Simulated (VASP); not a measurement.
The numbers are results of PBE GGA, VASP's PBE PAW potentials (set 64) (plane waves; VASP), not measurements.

Input for VASP

**KPOINTS**
```
Automatic mesh
0
Gamma
6 6 6
0 0 0
```

### INCAR
```
# general
SYSTEM = KF
PREC   = Accurate
ENCUT  = 520
LREAL  = F
LASPH  = T

# electronic loop
EDIFF  = 1E-6
NELM   = 100
ALGO   = Normal

# smearing
ISMEAR = 0
SIGMA  = 0.05

# functional
GGA    = PE

# output
LWAVE  = T
LCHARG = F
```

### POSCAR
```
KF
1
    0.0000000000     2.6549787840     2.6549787840
    2.6549787840     0.0000000000     2.6549787840
    2.6549787840     2.6549787840     0.0000000000
K F
1 1
Direct
  1.0000000000   1.0000000000   1.0000000000
  0.5000000000   0.5000000000   0.5000000000
```

POTCAR, in this order: K_sv F (PBE.64 set). Program: vasp_std.

The resulting files:

OSZICAR:
```
       N       E                     dE             d eps       ncg     rms          rms(c)
DAV:   1     0.116629509190E+03    0.11663E+03   -0.84992E+03   384   0.129E+03
DAV:   2    -0.466201209559E+01   -0.12129E+03   -0.11036E+03   480   0.332E+02
DAV:   3    -0.941090926173E+01   -0.47489E+01   -0.47291E+01   476   0.626E+01
DAV:   4    -0.953858063742E+01   -0.12767E+00   -0.12756E+00   580   0.929E+00
DAV:   5    -0.953969445741E+01   -0.11138E-02   -0.11138E-02   468   0.107E+00    0.636E+00
DAV:   6    -0.830571343644E+01    0.12340E+01   -0.43755E+00   424   0.187E+01    0.394E+00
DAV:   7    -0.828135517075E+01    0.24358E-01   -0.12981E-01   536   0.317E+00    0.239E+00
DAV:   8    -0.827911275245E+01    0.22424E-02   -0.52902E-02   412   0.275E+00    0.208E-01
DAV:   9    -0.828061506336E+01   -0.15023E-02   -0.63169E-03   508   0.661E-01    0.119E-01
DAV:  10    -0.828119659629E+01   -0.58153E-03   -0.10725E-03   424   0.328E-01    0.579E-02
DAV:  11    -0.828128644914E+01   -0.89853E-04   -0.43613E-04   428   0.172E-01    0.248E-02
DAV:  12    -0.828127229879E+01    0.14150E-04   -0.87568E-05   484   0.790E-02    0.613E-03
DAV:  13    -0.828127219251E+01    0.10628E-06   -0.46279E-06   432   0.218E-02
   1 F= -.82812722E+01 E0= -.82812722E+01  d E =-.269784E-14
```

### OUTCAR
```
------------------------ aborting loop because EDIFF is reached ----------------------------------------
  FORCE on cell =-STRESS in cart. coord.  units (eV):
  Direction    XX          YY          ZZ          XY          YZ          ZX
  --------------------------------------------------------------------------------------
  Total        0.5053469      0.5053469      0.5053469      0.0000000      0.0000000     -0.0000000
  in kB       21.6315184     21.6315184     21.6315184      0.0000000      0.0000000     -0.0000000
  external PRESSURE =      21.6315184 kB  Pullay stress =       0.0000000 kB
  volume of cell :       37.43
      direct lattice vectors                 reciprocal lattice vectors
     0.000000000  2.654978784  2.654978784    -0.188325422  0.188325422  0.188325422
     2.654978784  0.000000000  2.654978784     0.188325422 -0.188325422  0.188325422
     2.654978784  2.654978784  0.000000000     0.188325422  0.188325422 -0.188325422
  FREE ENERGIE OF THE ION-ELECTRON SYSTEM (eV)
  ---------------------------------------------------
  free  energy   TOTEN  =        -8.2812721925 eV

  energy  without entropy=       -8.2812721925  energy(sigma->0) =       -8.28127219
```
(Selected blocks of OUTCAR.)

File OUTCAR:
```
 val. band max:       -2.7530499235   @ k =   0.0000   0.0000   0.0000

 cond. band min:       3.5133830575   @ k =   0.0000   0.0000   0.0000


 Fermi energy:        -2.4995307495

 k-point     1 :       0.0000    0.0000    0.0000
  band No.  band energies     occupation
      1     -28.8384      2.00000
      2     -21.4194      2.00000
      3     -12.0745      2.00000
      4     -12.0745      2.00000
      5     -12.0745      2.00000
      6      -2.7531      2.00000
      7      -2.7530      2.00000
      8      -2.7530      2.00000
      9       3.5134      0.00000
     10       7.9791      0.00000
     11       7.9791      0.00000
     12       7.9791      0.00000

 k-point     2 :       0.1667    0.0000    0.0000
  band No.  band energies     occupation
      1     -28.8128      2.00000
      2     -21.4439      2.00000
      3     -12.1468      2.00000
      4     -12.0841      2.00000
      5     -12.0841      2.00000
      6      -2.9917      2.00000
      7      -2.8467      2.00000
      8      -2.8467      2.00000
      9       4.2681      0.00000
     10       7.5979      0.00000
     11       8.3473      0.00000
     12       8.3473      0.00000

 k-point     3 :       0.3333    0.0000    0.0000
  band No.  band energies     occupation
      1     -28.7609      2.00000
      2     -21.4930      2.00000
      3     -12.2893      2.00000
      4     -12.1029      2.00000
      5     -12.1029      2.00000
      6      -3.3919      2.00000
      7      -3.0279      2.00000
      8      -3.0279      2.00000
      9       5.8249      0.00000
     10       7.4139      0.00000
     11       9.0864      0.00000
     12       9.0864      0.00000

 k-point     4 :       0.5000    0.0000    0.0000
  band No.  band energies     occupation
      1     -28.7346      2.00000
      2     -21.5178      2.00000
      3     -12.3595      2.00000
      4     -12.1122      2.00000
      5     -12.1122      2.00000
      6      -3.5666      2.00000
...
```

The compound is KF in the rock salt structure. The cell was held fixed and is not at its PBE equilibrium: the positive pressure in OUTCAR shows that it is compressed.
